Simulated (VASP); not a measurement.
# LaS2 (R-3m) in VASP: notebook, part 3 of 3

VASP 6.6.1. The steps go on from the part before.

## 5. Single point, PBEsol

This run uses another cell than the first one, of 25.40 Å³/atom.

The input, INCAR:

```
SYSTEM = LaS2
PREC = Accurate
ENCUT = 520
EDIFF = 1E-6
ISMEAR = 0
SIGMA = 0.05
LREAL = .FALSE.
LASPH = .TRUE.
NELM = 80
ALGO = Normal
ISIF = 2
LWAVE = .FALSE.
LCHARG = .FALSE.
GGA = PS
NBANDS = 18
```

The input, KPOINTS:

```
Automatic mesh
0
G
  8 8 8
  0 0 0
```

The input, POSCAR:

```
LaS2
1.0
    2.3782582526      1.3730880423      3.8888781158
   -2.3782582526      1.3730880423      3.8888781158
    0.0000000000     -2.7461760847      3.8888781158
La S
1 2
Direct
    0.0000000000      0.0000000000      0.0000000000
    0.2498612488      0.2498612488      0.2498612488
    0.7501387512      0.7501387512      0.7501387512
```

Potentials or basis: VASP PAW PBE potentials, release 64 (La, S).

Command:

```
> cat potpaw_PBE.64/La/POTCAR potpaw_PBE.64/S/POTCAR > POTCAR
> mpirun -np 1 vasp_std > vasp.out
```

OUTCAR:

```text
SYSTEM = LaS2
   PREC = Accurate
   ENCUT = 520
   EDIFF = 1E-6
   ISMEAR = 0
   LREAL = .FALSE.
   LASPH = .TRUE.
   NELM = 80
   ISIF = 2
   GGA = PS

 ion  position               nearest neighbor table
   1  0.000  0.000  0.000-   3 2.91   3 2.91   2 2.91   2 2.91   3 2.91   2 2.91   3 2.92   2 2.92

   2  0.250  0.250  0.250-   1 2.91   1 2.91   1 2.91   1 2.92
   3  0.750  0.750  0.750-   1 2.91   1 2.91   1 2.91   1 2.92

  LATTYP: Found a trigonal (rhomboedric) cell.
 ALAT       =     4.7607621331
 COS(alpha) =     0.5008913982

  Lattice vectors:

 A1 = (   2.3782582526,   1.3730880423,   3.8888781158)
 A2 = (  -2.3782582526,   1.3730880423,   3.8888781158)
 A3 = (   0.0000000000,  -2.7461760847,   3.8888781158)

Analysis of symmetry for initial positions (statically):
=====================================================================
 Subroutine PRICEL returns:
 Original cell was already a primitive cell.

 Routine SETGRP: Setting up the symmetry group for a
 trigonal (rhombohedral) supercell.

 Subroutine GETGRP returns: Found 12 space group operations
 (whereof 12 operations were pure point group operations)
 out of a pool of 12 trial point group operations.

The static configuration has the point symmetry D_3d.

Analysis of symmetry for dynamics (positions and initial velocities):
=====================================================================
 Subroutine PRICEL returns:
 Original cell was already a primitive cell.

 Routine SETGRP: Setting up the symmetry group for a
 trigonal (rhombohedral) supercell.

 Subroutine GETGRP returns: Found 12 space group operations
 (whereof 12 operations were pure point group operations)
 out of a pool of 12 trial point group operations.

The dynamic configuration has the point symmetry D_3d.

 Subroutine INISYM returns: Found 12 space group operations
 (whereof 12 operations are pure point group operations),
 and found     1 'primitive' translations

----------------------------------------------------------------------------------------

                                     Primitive cell

  volume of cell :      76.1961

  direct lattice vectors                    reciprocal lattice vectors
     2.378258253  1.373088042  3.888878116     0.210237891  0.121380903  0.085714523
    -2.378258253  1.373088042  3.888878116    -0.210237891  0.121380903  0.085714523
     0.000000000 -2.746176085  3.888878116     0.000000000 -0.242761806  0.085714523

  length of vectors
     4.760762133  4.760762133  4.760762133     0.257449556  0.257449556  0.257449556

  position of ions in fractional coordinates (direct lattice)
     0.000000000  0.000000000  0.000000000
     0.249861249  0.249861249  0.249861249
     0.750138751  0.750138751  0.750138751

  ion indices of the primitive-cell ions
   primitive index   ion index
                 1           1
                 2           2
                 3           3

----------------------------------------------------------------------------------------

 KPOINTS: Automatic mesh

Automatic generation of k-mesh.
 Grid dimensions read from file:
 generate k-points for:    8    8    8

 Generating k-lattice:

  Cartesian coordinates                     Fractional coordinates (reciprocal lattice)
     0.026279736  0.015172613  0.010714315     0.125000000  0.000000000  0.000000000
    -0.026279736  0.015172613  0.010714315     0.000000000  0.125000000  0.000000000
     0.000000000 -0.030345226  0.010714315     0.000000000  0.000000000  0.125000000

  Length of vectors
     0.032181195  0.032181195  0.032181195

  Shift w.r.t. Gamma in fractional coordinates (k-lattice)
     0.000000000  0.000000000  0.000000000

 Subroutine IBZKPT returns following result:
 ===========================================

 Found     65 irreducible k-points:

 Following reciprocal coordinates:
            Coordinates               Weight
  0.000000  0.000000  0.000000      1.000000
  0.125000 -0.000000  0.000000      6.000000
  0.250000 -0.000000  0.000000      6.000000
  0.375000  0.000000  0.000000      6.000000
  0.500000 -0.000000  0.000000      3.000000
  0.125000  0.125000  0.000000      6.000000
[... 16 lines left out ...]
  0.250000  0.125000  0.125000      6.000000
  0.375000  0.125000  0.125000      6.000000
 [... further k-points ...]
   k-points           NKPTS =     65   k-points in BZ     NKDIM =     65   number of bands    NBANDS=     18
   number of dos      NEDOS =    301   number of ions     NIONS =      3
   total plane-waves  NPLWV =  46656
   dimension x,y,z NGX =    36 NGY =   36 NGZ =   36
   dimension x,y,z NGXF=    72 NGYF=   72 NGZF=   72
   ions per type =               1   2
   NGX,Y,Z   is equivalent  to a cutoff of  12.57, 12.57, 12.57 a.u.
   NGXF,Y,Z  is equivalent  to a cutoff of  25.14, 25.14, 25.14 a.u.
 SYSTEM =  LaS2
   PREC   = accura    normal or accurate (medium, high low for compatibility)
   ISTART =      0    job   : 0-new  1-cont  2-samecut
   ICHARG =      2    charge: 1-file 2-atom 10-const
   ISPIN  =      1    spin polarized calculation?
   LNONCOLLINEAR =      F non collinear calculations
   LSORBIT =      F    spin-orbit coupling
   LASPH  =      T    aspherical Exc in radial PAW
   ENCUT  =  520.0 eV  38.22 Ry    6.18 a.u.   8.85  8.85  8.85*2*pi/ulx,y,z
   NELM   =     80;   NELMIN=  2; NELMDL= -5     # of ELM steps
   EDIFF  = 0.1E-05   stopping-criterion for ELM
   LREAL  =      F    real-space projection
   EDIFFG = 0.1E-04   stopping-criterion for IOM
   NSW    =      0    number of steps for IOM
   IBRION =     -1    ionic relax: 0-MD 1-quasi-New 2-CG
   NFREE  =      0    steps in history (QN), initial steepest desc. (CG)
   ISIF   =      2    stress and relaxation
   ISYM   =      2    0-nonsym 1-usesym 2-fastsym
   POTIM  = 0.5000    time-step for ionic-motion
   TEBEG  =    0.0;   TEEND  =   0.0 temperature during run
   PSTRESS=    0.0 pullay stress
   NELECT =      23.0000    total number of electrons
   NUPDOWN=      -1.0000    fix difference up-down
   EMIN   =  10.00;   EMAX   =-10.00  energy-range for DOS
   EFERMI =   0.00;   METHOD = LEGACY
   ISMEAR =     0;   SIGMA  =   0.05  broadening in eV -4-tet -1-fermi 0-gaus
   EFERMI_NEDOS =   21; number of points for ismear=-14 and -15
   IALGO  =     38    algorithm
   IMIX   =      4    mixing-type and parameters
     AMIX     =   0.40;   BMIX     =  1.00
     AMIX_MAG =   1.60;   BMIX_MAG =  1.00
  volume/ion in A,a.u.               =      25.40       171.40
  Fermi-wavevector in a.u.,A,eV,Ry     =   1.098179  2.075257 16.408586  1.205997
  Thomas-Fermi vector in A             =   2.234552
   LORBIT       =      0    0 simple, 1 ext, 2 COOP (PROOUT), +10 PAW based schemes
   GGA     = PS    functional components
   LHFCALC =     F    Hartree Fock is set to
   AEXX    =    0.0000 exact exchange contribution
   IVDW    =     0    specifies the selected vdW correction
   LEPSILON=     F    determine dielectric tensor
   LRPA    =     F    only Hartree local field effects (RPA)
 non-spin polarized calculation
 Gauss-broadening in eV      SIGMA  =   0.05
  energy-cutoff  :      520.00
  volume of cell :       76.20
 maximum number of plane-waves:      2085
   NGX = 17   NGY = 17   NGZ = 17

 number of electron      23.0000000 magnetization

 Free energy of the ion-electron system (eV)
  ---------------------------------------------------
  ext. energy  EPLUGINS =         0.00000000
  ---------------------------------------------------
  free energy    TOTEN  =       -18.72697402 eV

  energy without entropy =      -18.71940294  energy(sigma->0) =      -18.72318848

 E-fermi :   4.7854     XC(G=0):  -9.6030

 val. band max:        4.7798426566   @ k =  -0.2500   0.2500   0.1250
 cond. band min:       4.8035891475   @ k =  -0.2500   0.3750   0.1250
 fundamental gap:      0.0237464909
 Fermi energy:         4.7853809527

 k-point     1 :       0.0000    0.0000    0.0000
  band No.  band energies     occupation
      1     -26.2470      2.00000
      2      -9.9951      2.00000
      3      -9.9947      2.00000
      4      -9.9947      2.00000
      5      -7.1535      2.00000
      6      -5.4171      2.00000
[... 10 lines left out ...]
     17       8.7223      0.00000
     18       8.9229      0.00000
[... 466 lines left out ...]
      2     -10.4226      2.00000
      3     -10.1001      2.00000
      4     -10.0257      2.00000
      5      -6.3701      2.00000
      6      -5.7224      2.00000
[... 10 lines left out ...]
     17       8.7552      0.00000
     18       8.7791      0.00000

 [... further k-points ...]

------------------------ aborting loop because EDIFF is reached ----------------------------------------

  FORCE on cell =-STRESS in cart. coord.  units (eV):
  Direction    XX          YY          ZZ          XY          YZ          ZX
  --------------------------------------------------------------------------------------
  -------------------------------------------------------------------------------------
  Total       -0.0107561     -0.0107561     -0.0237145      0.0000000      0.0000000      0.0000000
  in kB       -0.2261677     -0.2261677     -0.4986446      0.0000000      0.0000000      0.0000000
  external PRESSURE =      -0.3169933 kB  Pullay stress =       0.0000000 kB

 VOLUME and BASIS-vectors are now :
 -----------------------------------------------------------------------------
  energy-cutoff  :      520.00
  volume of cell :       76.20
      direct lattice vectors                 reciprocal lattice vectors
     2.378258253  1.373088042  3.888878116     0.210237891  0.121380903  0.085714523
    -2.378258253  1.373088042  3.888878116    -0.210237891  0.121380903  0.085714523
     0.000000000 -2.746176085  3.888878116     0.000000000 -0.242761806  0.085714523

 POSITION                                       TOTAL-FORCE (eV/Angst)
 -----------------------------------------------------------------------------------
      0.00000      0.00000      0.00000         0.000000     -0.000000      0.000000
      0.00000     -0.00000      2.91504         0.000000     -0.000000      0.001240
      0.00000     -0.00000      8.75159         0.000000      0.000000     -0.001240
 -----------------------------------------------------------------------------------
    total drift:                               -0.000000      0.000000     -0.000000

  FREE ENERGIE OF THE ION-ELECTRON SYSTEM (eV)
  ---------------------------------------------------
  free  energy   TOTEN  =       -18.7269740182 eV

  energy  without entropy=      -18.7194029448  energy(sigma->0) =      -18.72318848
```

OSZICAR:

```text
N       E                     dE             d eps       ncg     rms          rms(c)
DAV:   1     0.200901035595E+03    0.20090E+03   -0.86843E+03  2356   0.158E+03
DAV:   2     0.193827208986E+02   -0.18152E+03   -0.17173E+03  2984   0.245E+02
DAV:   3    -0.165861064680E+02   -0.35969E+02   -0.34062E+02  3610   0.134E+02
DAV:   4    -0.188327216914E+02   -0.22466E+01   -0.22048E+01  3788   0.350E+01
DAV:   5    -0.189353732729E+02   -0.10265E+00   -0.10215E+00  3676   0.600E+00    0.536E+00
DAV:   6    -0.187571627044E+02    0.17821E+00   -0.40213E-01  3696   0.313E+00    0.357E+00
DAV:   7    -0.187215336417E+02    0.35629E-01   -0.13626E-01  4046   0.248E+00    0.128E+00
DAV:   8    -0.187256415932E+02   -0.41080E-02   -0.18197E-02  4040   0.117E+00    0.210E-01
DAV:   9    -0.187260808808E+02   -0.43929E-03   -0.22160E-03  4120   0.503E-01    0.979E-02
DAV:  10    -0.187268472268E+02   -0.76635E-03   -0.15914E-03  3616   0.265E-01    0.485E-02
DAV:  11    -0.187269475533E+02   -0.10033E-03   -0.47517E-04  4648   0.145E-01    0.230E-02
DAV:  12    -0.187269571133E+02   -0.95600E-05   -0.22806E-05  3816   0.349E-02    0.178E-02
DAV:  13    -0.187269712956E+02   -0.14182E-04   -0.69564E-05  3664   0.549E-02    0.120E-02
DAV:  14    -0.187269734295E+02   -0.21339E-05   -0.14686E-05  4040   0.201E-02    0.629E-03
DAV:  15    -0.187269740182E+02   -0.58873E-06   -0.59345E-06  3344   0.143E-02
   1 F= -.18726974E+02 E0= -.18723188E+02  d E =-.757107E-02
```

Wall time 2.6 min (1 thread of Intel Xeon Platinum 8175M at 2.50GHz (Skylake/Cascade Lake), shared host); peak memory 0.27 GiB.

Results:

```yaml
Free_energy: -18.7270 eV
Pressure: 0.0 GPa
Band_gap_on_the_k_mesh: zero (an odd number of electrons rules out a gap without spin polarisation)
```

Levels at points of the mesh, in eV from the Fermi level:
| k point | band 9 | band 10 | band 11 | band 12 | band 13 | band 14 | band 15 | band 16 |
| --- | --- | --- | --- | --- | --- | --- | --- | --- |
| (0.00, 0.00, 0.00) | -3.20 | 0.07 | 0.07 | 0.08 | 3.06 | 3.06 | 3.94 | 3.94 |
| (0.50, 0.00, 0.00) | -1.43 | -1.36 | -0.86 | -0.85 | 3.50 | 3.79 | 3.79 | 3.84 |
| (0.50, 0.50, 0.00) | -1.91 | -0.40 | -0.39 | 0.43 | 3.26 | 3.51 | 3.77 | 3.77 |
| (0.50, 0.50, 0.50) | -1.43 | -1.37 | -0.86 | -0.86 | 3.50 | 3.79 | 3.79 | 3.84 |

Caveat: the PAW data sets were made with another functional, which shifts forces and pressure a little; spin-orbit coupling is left out, which moves the levels of the heavy elements.

## 6. Overview

```csv
cell,gap on the mesh (eV),pressure (GPa)
"a = 4.696 Å, angles 59.9°, 3 atoms",none,2.9
"a = 4.729 Å, angles 59.9°, 3 atoms",none,1.4
"a = 4.761 Å, angles 59.9°, 3 atoms",none,0.0
```

Alike in all rows: task single point; level PBEsol; potentials or basis VASP PAW PBE potentials, release 64 (La, S); no spin polarisation; k mesh 8 × 8 × 8; cutoff (eV) 520; smearing gaussian 0.05 eV.

Caveats: the PAW data sets were made with another functional, which shifts forces and pressure a little; spin-orbit coupling is left out, which moves the levels of the heavy elements.

Absolute energies hang on the potentials; compare differences alone.
